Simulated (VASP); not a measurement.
The system is KRuO2.

```xyz
4
Lattice="4.0128 0.0000 0.0000 0.0000 4.0128 0.0000 0.0000 0.0000 3.7135" Properties=species:S:1:pos:R:3 pbc="T T T"
K     2.0064    2.0064    1.8568
Ru    0.0000    0.0000    0.0000
O     2.0064    0.0000    0.0000
O     0.0000    2.0064    0.0000
```

The cell was built by a generator and needn't be a form met in nature.

* Program: VASP 6.6.1
* Task: relaxation of cell and atoms
* Functional: PBE
* Potentials or basis: VASP PAW PBE potentials, release 64 (K_sv, Ru_pv, O)
* Cutoff: 520 eV
* k mesh: 4 × 4 × 4
* Occupations: gaussian, width 0.15 eV
* Spin: no spin polarisation

At the start: pressure -7.9 GPa; volume 14.95 Å³/atom.

Q: Where does the relaxation end?

A: Over 12 steps the energy falls by 94.1 meV/atom and the volume is 15.64 Å³/atom (+4.6 %); space group P4/mmm (No. 123, to 0.05 Å).

The path:
```tsv
step	energy change (eV)	largest force (eV/Å)	pressure (GPa)	volume (Å³)
1	0.0000	0.0000	-7.89	59.80
2	-0.0717	0.0000	12.75	53.56
3	-0.1849	0.0000	2.37	56.13
4	-0.2340	0.0000	1.97	57.20
5	-0.3458	0.0000	1.63	60.30
6	-0.2399	0.0000	0.92	66.07
7	-0.3730	0.0000	1.40	61.86
8	-0.3746	0.0000	1.02	62.43
9	-0.3747	0.0000	1.01	62.27
10	-0.3742	0.0000	0.99	62.07
11	-0.3662	0.0000	-2.37	63.67
12	-0.3765	0.0000	0.01	62.57
```

Final structure:
```cif
data_structure
_symmetry_space_group_name_H-M 'P 1'
_symmetry_Int_Tables_number 1
_cell_length_a 3.8205
_cell_length_b 3.8205
_cell_length_c 4.2868
_cell_angle_alpha 90.000
_cell_angle_beta 90.000
_cell_angle_gamma 90.000
_cell_volume 62.57
loop_
_atom_site_label
_atom_site_type_symbol
_atom_site_fract_x
_atom_site_fract_y
_atom_site_fract_z
_atom_site_occupancy
K1 K 0.50000 0.50000 0.50000 1
Ru1 Ru 0.00000 0.00000 0.00000 1
O1 O 0.50000 0.00000 0.00000 1
O2 O 0.00000 0.50000 0.00000 1
```

Caveat: the k mesh is coarse (spacing up to 0.42 Å⁻¹), so the values aren't converged; an odd number of electrons without spin polarisation forces a metal; a magnetic or distorted state may lie lower; the relaxation stopped at a loose force limit of 0.08 eV/Å, so its end isn't a converged minimum.

The PBE cell relaxation behind this (4 atoms in its input) took 2.1 min (wall time) on one MPI rank of Intel Xeon Platinum 8259CL (Skylake/Cascade Lake). Command: `mpirun -np 1 vasp_std > vasp.out`. The host was shared with other jobs.
